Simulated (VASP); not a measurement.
Consider the following.

```
Na2S
1.0
    0.00000     3.24346     3.24346
    3.24346     0.00000     3.24346
    3.24346     3.24346     0.00000
Na S
2 1
Direct
  0.25000   0.25000   0.25000
  0.75000   0.75000   0.75000
  0.00000   0.00000   0.00000
```

The numbers are results of SCAN meta-GGA, VASP's PBE PAW potentials (set 64) (plane waves; VASP), not measurements. Numerical set-up: 520 eV cut-off, 7×7×7 Γ-centred mesh, tetrahedra with Blöchl corrections, potentials Na_pv S.

Question: Tabulate the total density of states (states/eV per cell) against energy (eV; zero at the valence-band maximum or, without a gap, the Fermi level).

Answer: 
```
E (eV) | DOS (states/eV)
    -9.98 |  0.00
    -9.26 |  0.00
    -8.54 |  0.00
    -7.94 |  0.00
    -7.22 |  0.00
    -6.50 |  0.00
    -5.90 |  0.00
    -5.18 |  0.00
    -4.46 |  0.00
    -3.74 |  0.00
    -3.02 |  0.00
    -2.42 |  0.00
    -1.70 |  0.00
    -0.98 | ##### 1.16
    -0.38 | ############################## 6.79
     0.34 |  0.00
     1.06 |  0.00
     1.78 |  0.00
     2.50 |  0.00
     3.10 |  0.00
     3.82 |  0.11
     4.54 | ### 0.69
     5.14 | ####### 1.53
     5.86 | ## 0.51
     6.58 | ### 0.79
```
Within 2 eV below the valence-band maximum the largest weight inside VASP's projection spheres is S p.

The compound is Na2S in the antifluorite structure. It was relaxed first.
